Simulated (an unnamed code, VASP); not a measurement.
## One calculation of TeWSe, two programs

```
W Se Te
1.0
     3.39611    0.00000    0.00000
    -1.69806    2.94112    0.00000
     0.00000    0.00000   24.52530
W Se Te
2 2 2
Direct
  0.00000 0.00000 0.26019
  0.00000 0.00000 0.53838
  0.33333 0.66667 0.32671
  0.33333 0.66667 0.47187
  0.33333 0.66667 0.18348
  0.33333 0.66667 0.61509
```

Alike in both runs: task single point; functional PBE; dispersion D3(BJ); k mesh 9 × 9 × 1; occupations gaussian, width 0.05 eV; no spin polarisation.

```csv
,VASP,unnamed code
version,VASP 6.6.1,unnamed code
potentials or method,"VASP PAW PBE potentials, release 64 (W_sv, Se, Te)","scalar-relativistic, plane waves, PAW"
plane-wave cutoff (eV),520,420
valence electrons in the cell,52,92
```

|  | VASP | unnamed code | unnamed code less VASP |
| --- | --- | --- | --- |
| gap on the k mesh at the Fermi level (eV) | 1.16 | 1.16 | +0.002 |
| least direct gap on the mesh (eV) | 1.46 | 1.47 | +0.004 |
| rms of the force components (eV/Å) | 0.008 | 0.020 | +0.0126 |

The two sets of potentials don't hold the same shells in valence.

Caveats: spin-orbit coupling is left out, which moves the levels of the heavy elements.

How long it took:

- unnamed code: 13 s of wall time on 1 thread of an Intel Xeon Platinum 8488C (Sapphire Rapids), started by `dft run input.yaml --threads 1 --pin off --max-ram 3072MiB --backend cpu --events-out ev --progress --plain --runs-dir out`.

Each run was timed once on a shared host, so it is rough. A run may also have computed things that aren't shown. The unnamed code was a development build. These times show the scale of the cost.
